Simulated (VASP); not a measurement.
Given:

```xyz
3
Lattice="3.7267 0.0000 0.0000 -1.8634 3.2274 0.0000 0.0000 0.0000 6.0325" Properties=species:S:1:pos:R:3 pbc="T T T"
Mn     0.0000     0.0000     0.0000
Br     0.0000     2.1516     1.4908
Br     1.8634     1.0758     4.5417
```

The numbers are results of LDA (Ceperley-Alder, Perdew-Zunger), VASP's LDA PAW potentials (set 64) (plane waves; VASP), not measurements. Run with 400 eV cut-off, 7×7×4 Γ-centred mesh, Gaussian smearing of 0.010 eV, potentials Mn_pv Br.

The dielectric response may not be converged in the k-mesh; for small gaps it tends to come out too large. The run has a spin-polarised start.

Question: The job: MnBr2 (space group P-3m1), 3 atoms, LDA, DFPT for ε and Born charges (no phonon modes), 400 eV, 7×7×4 Γ-centred mesh. Roughly how much core time does it take on a busy server core?

Answer: About 10 core-minutes (one run on a shared machine, a rough figure). It had 28 irreducible k-points, 19 bands, up to 1335 plane waves and 138 electronic steps.

The structure comes from a computed database's MnBr2 entry (P-3m1); how it stands against other phases isn't given here. It was relaxed first, which changed the volume by -14 %.
